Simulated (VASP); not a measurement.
# VCoB3 (R3m) in VASP: relaxation of cell and atoms with PBE

Aim: the relaxation of cell and atoms of VCoB3 with PBE.

Everything below comes from runs of VASP 6.6.1. Logs are shortened: lines on timing, memory, paths and dates and some standing lists are left out, and cuts for length are marked.

### Step 1. The cell of the first run

The structure is trigonal, space group R3m (No. 160). The conventional cell has a = 4.655 Å, b = 4.655 Å, c = 7.700 Å, α = 90.00°, β = 90.00°, γ = 120.00°. V (site symmetry 3m) has 9 B at 2.41 to 2.51 Å and 4 Co at 2.43 to 2.69 Å within 3.2 Å. Within 2.5 Å of Co (site symmetry 3m) lie 6 B at 1.86 to 2.08 Å and 1 V at 2.43 Å. Within 2.2 Å of B (site symmetry m) lie 2 B at 1.68 Å and 2 Co at 1.86 to 2.08 Å.

### Step 2. Relaxation of cell and atoms, PBE

INCAR

```
SYSTEM = VCoB3
PREC     = Accurate       ! precision mode
ENCUT    = 600            ! plane-wave cutoff, eV
EDIFF    = 1E-7           ! SCF threshold, eV
ISMEAR   = 0              ! smearing method
SIGMA    = 0.1            ! smearing width, eV
LREAL    = .False.        ! projectors in reciprocal space
LASPH    = .True.         ! aspherical terms in the spheres
NELM     = 120            ! most SCF steps
ALGO     = Normal         ! electronic algorithm
ISIF     = 3              ! what is computed and relaxed
LWAVE    = .False.        ! write WAVECAR
LCHARG   = .False.        ! write CHGCAR
GGA      = PE             ! functional
IBRION   = 2              ! ionic algorithm
NSW      = 100            ! ionic steps
EDIFFG   = -0.01          ! ionic threshold
GGA_COMPAT= .False.      
NELMIN   = 4
```

KPOINTS

```
Automatic mesh
0
Gamma
  12 12 12
  0 0 0
```

POSCAR

```
VCoB3
1.0
    2.3277055888      1.3439014483      2.5668180379
   -2.3277055888      1.3439014483      2.5668180379
    0.0000000000     -2.6878028966      2.5668180379
V Co B
1 1 3
Direct
    0.8954908096      0.8954908096      0.8954908096
    0.5800152707      0.5800152707      0.5800152707
    0.4620494212      0.1004252624      0.4620494212
    0.4620494212      0.4620494212      0.1004252624
    0.1004252624      0.4620494212      0.4620494212
```

Potentials or basis: VASP PAW PBE potentials, release 64 (V_sv, Co, B).

Launch:

```
$ cat potpaw_PBE.64/V_sv/POTCAR potpaw_PBE.64/Co/POTCAR potpaw_PBE.64/B/POTCAR > POTCAR
$ mpirun -np 1 vasp_std > vasp.out
```

OUTCAR:

```text
SYSTEM = VCoB3
   PREC = Accurate
   ENCUT = 600
   EDIFF = 1E-7
   ISMEAR = 0
   LREAL = .False.
   LASPH = .True.
   NELM = 120
   ISIF = 3
   GGA = PE
   IBRION = 2
   NSW = 100
   EDIFFG = -0.01
   NELMIN = 4

 ion  position               nearest neighbor table
   1  0.895  0.895  0.895-   3 2.41   5 2.41   4 2.41   2 2.43   4 2.51   4 2.51   3 2.51   5 2.51
                             3 2.51   5 2.51   2 2.69   2 2.69   2 2.69
   2  0.580  0.580  0.580-   5 1.86   3 1.86   4 1.86   3 2.08   5 2.08   4 2.08   1 2.43   1 2.69
                             1 2.69   1 2.69
   3  0.462  0.100  0.462-   5 1.68   4 1.68   2 1.86   2 2.08   1 2.41   1 2.51   1 2.51
   4  0.462  0.462  0.100-   3 1.68   5 1.68   2 1.86   2 2.08   1 2.41   1 2.51   1 2.51
   5  0.100  0.462  0.462-   3 1.68   4 1.68   2 1.86   2 2.08   1 2.41   1 2.51   1 2.51

  LATTYP: Found a trigonal (rhomboedric) cell.
 ALAT       =     3.7165628275
 COS(alpha) =     0.2154815951

  Lattice vectors:

 A1 = (   2.3277055888,   1.3439014483,   2.5668180379)
 A2 = (  -2.3277055888,   1.3439014483,   2.5668180379)
 A3 = (   0.0000000000,  -2.6878028966,   2.5668180379)

Analysis of symmetry for initial positions (statically):
=====================================================================
 Subroutine PRICEL returns:
 Original cell was already a primitive cell.

 Routine SETGRP: Setting up the symmetry group for a
 trigonal (rhombohedral) supercell.

 Subroutine GETGRP returns: Found  6 space group operations
 (whereof  6 operations were pure point group operations)
 out of a pool of 12 trial point group operations.

The static configuration has the point symmetry C_3v.

Analysis of symmetry for dynamics (positions and initial velocities):
=====================================================================
 Subroutine PRICEL returns:
 Original cell was already a primitive cell.

 Routine SETGRP: Setting up the symmetry group for a
 trigonal (rhombohedral) supercell.

 Subroutine GETGRP returns: Found  6 space group operations
 (whereof  6 operations were pure point group operations)
 out of a pool of 12 trial point group operations.

The dynamic configuration has the point symmetry C_3v.

 Subroutine INISYM returns: Found  6 space group operations
 (whereof  6 operations are pure point group operations),
 and found     1 'primitive' translations

----------------------------------------------------------------------------------------

                                     Primitive cell

  volume of cell :      48.1772

  direct lattice vectors                    reciprocal lattice vectors
     2.327705589  1.343901448  2.566818038     0.214803798  0.124017030  0.129862471
    -2.327705589  1.343901448  2.566818038    -0.214803798  0.124017030  0.129862471
     0.000000000 -2.687802897  2.566818038     0.000000000 -0.248034061  0.129862471

  length of vectors
     3.716562827  3.716562827  3.716562827     0.279973493  0.279973493  0.279973493

  position of ions in fractional coordinates (direct lattice)
     0.895490810  0.895490810  0.895490810
     0.580015271  0.580015271  0.580015271
     0.462049421  0.100425262  0.462049421
     0.462049421  0.462049421  0.100425262
     0.100425262  0.462049421  0.462049421

  ion indices of the primitive-cell ions
   primitive index   ion index
                 1           1
                 2           2
                 3           3
                 4           4
                 5           5

----------------------------------------------------------------------------------------

 KPOINTS: Automatic mesh

Automatic generation of k-mesh.
 Grid dimensions read from file:
 generate k-points for:   12   12   12

 Generating k-lattice:

  Cartesian coordinates                     Fractional coordinates (reciprocal lattice)
     0.017900316  0.010334753  0.010821873     0.083333333 -0.000000000 -0.000000000
    -0.017900316  0.010334753  0.010821873    -0.000000000  0.083333333 -0.000000000
     0.000000000 -0.020669505  0.010821873    -0.000000000 -0.000000000  0.083333333

  Length of vectors
     0.023331124  0.023331124  0.023331124
[... 39 lines left out ...]
   dimension x,y,z NGX =    30 NGY =   30 NGZ =   30
   dimension x,y,z NGXF=    60 NGYF=   60 NGZF=   60
   ions per type =               1   1   3
   NGX,Y,Z   is equivalent  to a cutoff of  13.42, 13.42, 13.42 a.u.
   NGXF,Y,Z  is equivalent  to a cutoff of  26.84, 26.84, 26.84 a.u.
 SYSTEM =  VCoB3
   PREC   = accura    normal or accurate (medium, high low for compatibility)
   ISTART =      0    job   : 0-new  1-cont  2-samecut
   ICHARG =      2    charge: 1-file 2-atom 10-const
   ISPIN  =      1    spin polarized calculation?
   LNONCOLLINEAR =      F non collinear calculations
   LSORBIT =      F    spin-orbit coupling
   LASPH  =      T    aspherical Exc in radial PAW
   ENCUT  =  600.0 eV  44.10 Ry    6.64 a.u.   7.42  7.42  7.42*2*pi/ulx,y,z
   NELM   =    120;   NELMIN=  4; NELMDL= -5     # of ELM steps
   EDIFF  = 0.1E-06   stopping-criterion for ELM
   LREAL  =      F    real-space projection
   EDIFFG = -.1E-01   stopping-criterion for IOM
   NSW    =    100    number of steps for IOM
   IBRION =      2    ionic relax: 0-MD 1-quasi-New 2-CG
   NFREE  =      1    steps in history (QN), initial steepest desc. (CG)
   ISIF   =      3    stress and relaxation
   ISYM   =      2    0-nonsym 1-usesym 2-fastsym
   POTIM  = 0.5000    time-step for ionic-motion
   TEBEG  =    0.0;   TEEND  =   0.0 temperature during run
   PSTRESS=    0.0 pullay stress
   NELECT =      31.0000    total number of electrons
   NUPDOWN=      -1.0000    fix difference up-down
   EMIN   =  10.00;   EMAX   =-10.00  energy-range for DOS
   EFERMI =   0.00;   METHOD = LEGACY
   ISMEAR =     0;   SIGMA  =   0.10  broadening in eV -4-tet -1-fermi 0-gaus
   EFERMI_NEDOS =   21; number of points for ismear=-14 and -15
   IALGO  =     38    algorithm
   IMIX   =      4    mixing-type and parameters
     AMIX     =   0.40;   BMIX     =  1.00
     AMIX_MAG =   1.60;   BMIX_MAG =  1.00
  volume/ion in A,a.u.               =       9.64        65.02
  Fermi-wavevector in a.u.,A,eV,Ry     =   1.413345  2.670834 27.178230  1.997544
  Thomas-Fermi vector in A             =   2.535000
   LORBIT       =      0    0 simple, 1 ext, 2 COOP (PROOUT), +10 PAW based schemes
   GGA     = PE    functional components
   LHFCALC =     F    Hartree Fock is set to
   AEXX    =    0.0000 exact exchange contribution
   IVDW    =     0    specifies the selected vdW correction
   LEPSILON=     F    determine dielectric tensor
   LRPA    =     F    only Hartree local field effects (RPA)
 conjugate gradient relaxation of ions
 non-spin polarized calculation
 Gauss-broadening in eV      SIGMA  =   0.10
  energy-cutoff  :      600.00
  volume of cell :       48.18
 maximum number of plane-waves:      1636
 NGX is ok and might be reduce to    30
   NGX = 15   NGY = 15   NGZ = 15

--------------------------------------- Ionic step        1  -------------------------------------------

 number of electron      30.9999998 magnetization

 Free energy of the ion-electron system (eV)
  ---------------------------------------------------
  ext. energy  EPLUGINS =         0.00000000
  ---------------------------------------------------
  free energy    TOTEN  =       -35.80038782 eV

  energy without entropy =      -35.78460789  energy(sigma->0) =      -35.79249785

------------------------ aborting loop because EDIFF is reached ----------------------------------------

  FORCE on cell =-STRESS in cart. coord.  units (eV):
  Direction    XX          YY          ZZ          XY          YZ          ZX
  --------------------------------------------------------------------------------------
  -------------------------------------------------------------------------------------
  Total       -0.0137449     -0.0137449      0.0030556      0.0000000      0.0000000      0.0000000
  in kB       -0.4571006     -0.4571006      0.1016156      0.0000000      0.0000000      0.0000000
  external PRESSURE =      -0.2708619 kB  Pullay stress =       0.0000000 kB

 VOLUME and BASIS-vectors are now :
 -----------------------------------------------------------------------------
  energy-cutoff  :      600.00
  volume of cell :       48.18
      direct lattice vectors                 reciprocal lattice vectors
     2.327705589  1.343901448  2.566818038     0.214803798  0.124017030  0.129862471
    -2.327705589  1.343901448  2.566818038    -0.214803798  0.124017030  0.129862471
     0.000000000 -2.687802897  2.566818038     0.000000000 -0.248034061  0.129862471

 POSITION                                       TOTAL-FORCE (eV/Angst)
 -----------------------------------------------------------------------------------
      0.00000      0.00000      6.89569         0.000000      0.000000      0.013807
      0.00000      0.00000      4.46638         0.000000     -0.000000      0.018303
      0.84175     -0.48599      2.62977        -0.004258      0.002458     -0.010703
      0.00000      0.97197      2.62977         0.000000     -0.004916     -0.010703
     -0.84175     -0.48599      2.62977         0.004258      0.002458     -0.010703
 -----------------------------------------------------------------------------------
    total drift:                               -0.000000     -0.000000     -0.000274

  FREE ENERGIE OF THE ION-ELECTRON SYSTEM (eV)
  ---------------------------------------------------
  free  energy   TOTEN  =       -35.8003878200 eV

  energy  without entropy=      -35.7846078880  energy(sigma->0) =      -35.79249785

--------------------------------------- Ionic step        2  -------------------------------------------

 number of electron      30.9999998 magnetization

 Free energy of the ion-electron system (eV)
  ---------------------------------------------------
  ext. energy  EPLUGINS =         0.00000000
  ---------------------------------------------------
  free energy    TOTEN  =       -35.80041714 eV

  energy without entropy =      -35.78468457  energy(sigma->0) =      -35.79255085

 E-fermi :   7.7594     XC(G=0): -12.1276

 val. band max:        7.7579937739   @ k =  -0.3333   0.2500   0.1667
 cond. band min:       7.7629971249   @ k =  -0.2500   0.4167   0.1667
 fundamental gap:      0.0050033510
 Fermi energy:         7.7594235984

 k-point     1 :       0.0000    0.0000    0.0000
  band No.  band energies     occupation
      1     -57.1300      2.00000
      2     -31.0946      2.00000
      3     -30.8576      2.00000
      4     -30.8576      2.00000
      5      -4.9313      2.00000
      6       2.0514      2.00000
[... 505 lines left out ...]
      6      -0.1971      2.00000
[... 11 lines left out ...]
     18       8.8381      0.00000
     19       9.3735      0.00000

 [... further k-points ...]

------------------------ aborting loop because EDIFF is reached ----------------------------------------

  FORCE on cell =-STRESS in cart. coord.  units (eV):
  Direction    XX          YY          ZZ          XY          YZ          ZX
  --------------------------------------------------------------------------------------
  -------------------------------------------------------------------------------------
  Total        0.0268928      0.0268928     -0.0151148      0.0000000      0.0000000      0.0000000
  in kB        0.8945561      0.8945561     -0.5027754      0.0000000      0.0000000      0.0000000
  external PRESSURE =       0.4287789 kB  Pullay stress =       0.0000000 kB

 VOLUME and BASIS-vectors are now :
 -----------------------------------------------------------------------------
  energy-cutoff  :      600.00
  volume of cell :       48.17
      direct lattice vectors                 reciprocal lattice vectors
     2.327396892  1.343723222  2.566893712     0.214832288  0.124033479  0.129858643
    -2.327396892  1.343723222  2.566893712    -0.214832288  0.124033479  0.129858643
     0.000000000 -2.687446444  2.566893712     0.000000000 -0.248066959  0.129858643

 POSITION                                       TOTAL-FORCE (eV/Angst)
 -----------------------------------------------------------------------------------
      0.00000      0.00000      6.89656         0.000000      0.000000      0.008020
      0.00000      0.00000      4.46740         0.000000     -0.000000      0.003776
      0.84144     -0.48580      2.62933        -0.001835      0.001060     -0.003932
      0.00000      0.97161      2.62933         0.000000     -0.002119     -0.003932
     -0.84144     -0.48580      2.62933         0.001835      0.001060     -0.003932
 -----------------------------------------------------------------------------------
    total drift:                                0.000000     -0.000000     -0.000582

  FREE ENERGIE OF THE ION-ELECTRON SYSTEM (eV)
  ---------------------------------------------------
  free  energy   TOTEN  =       -35.8004171385 eV

  energy  without entropy=      -35.7846845664  energy(sigma->0) =      -35.79255085

 reached required accuracy - stopping structural energy minimisation
```

Run time: 7.5 min. Hardware: 1 thread of Oxide Virtual Turin-like, shared host; peak memory 0.33 GiB.

What came out:

| Item | Value |
| --- | --- |
| Free energy | -35.8004 eV |
| Relaxed volume | 9.63 Å³/atom |
| Relaxed cell | a = 3.716 Å, b = 3.716 Å, c = 3.716 Å, α = 77.55°, β = 77.55°, γ = 77.55° |
| Space group after relaxing (to 0.1 Å) | R3m (No. 160) |
| Energy gained by relaxing | 0.0 meV/atom |
| Ionic steps | 2 |
| Pressure after relaxing | 0.0 GPa |
| Largest force after relaxing | 0.008 eV/Å |
| Band gap on the k mesh | zero (an odd number of electrons rules out a gap without spin polarisation) |

Forces in eV/Å, atoms in the order of the input:
```
V    0.000  0.000  0.008
Co   0.000  0.000  0.004
B   -0.002  0.001 -0.004
B    0.000 -0.002 -0.004
B    0.002  0.001 -0.004
```

Final structure:
```
CELL_PARAMETERS angstrom
2.32740 1.34372 2.56689
-2.32740 1.34372 2.56689
0.00000 -2.68745 2.56689
ATOMIC_POSITIONS crystal
V 0.89558 0.89558 0.89558
Co 0.58013 0.58013 0.58013
B 0.46195 0.10042 0.46195
B 0.46195 0.46195 0.10042
B 0.10042 0.46195 0.46195
```

Caveat: an odd number of electrons without spin polarisation forces a metal; a magnetic or distorted state may lie lower; the run has no spin polarisation. Spin polarisation is off, so any magnetic state and its effect on volume and gap are missing.
